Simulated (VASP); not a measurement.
Input:

```
Tl
1.0
    1.73000    -2.99645     0.00000
    1.73000     2.99645     0.00000
    0.00000     0.00000     5.52000
Tl
2
Direct
  0.33333   0.66667   0.25000
  0.66667   0.33333   0.75000
```

Level of theory: optB88-vdW, VASP's PBE PAW potentials (set 64) (plane waves; VASP 6.6.1). Settings: 520 eV cut-off, 11×11×6 Γ-centred mesh, first-order Methfessel-Paxton smearing of 0.10 eV, potentials Tl_d.

Energy and stress use the plane-wave basis of the starting cell.

Problem. The ions, cell shape and volume are relaxed. Which structure does the run end with?

Solution. 
```
Tl
1.0
    1.78228    -3.08701     0.00000
    1.78228     3.08701     0.00000
    0.00000     0.00000     5.59824
Tl
2
Cartesian
  1.78228   1.02900   1.39956
  1.78228  -1.02900   4.19868
```
Space group P6_3/mmc (194), at a tolerance of 0.03 Å.

Problem. How do energy and volume change from the first to the last step?

Solution. The energy (σ→0) changes by -15.3 meV/atom and the volume by +7.6 %, in 12 ionic steps.

```csv
step,E(σ→0) (eV),max force (eV/Å),pressure (GPa),volume (Å³)
1,1.7160,0.000,2.51,57.23
2,1.6864,0.000,0.17,61.02
3,1.6863,0.000,-0.01,61.35
4,1.6863,0.000,-0.04,61.26
5,1.6863,0.000,0.10,61.14
6,1.6859,0.000,0.07,61.19
7,1.6853,0.000,0.06,61.32
8,1.6854,0.000,0.05,61.38
9,1.6853,0.000,0.08,61.35
10,1.6853,0.000,0.08,61.36
11,1.6853,0.000,0.07,61.37
12,1.6853,0.000,-0.05,61.60
```

The crystal is elemental Tl in the hcp structure. This run relaxes it. Symmetry was kept, so distortions that lower it aren't found.
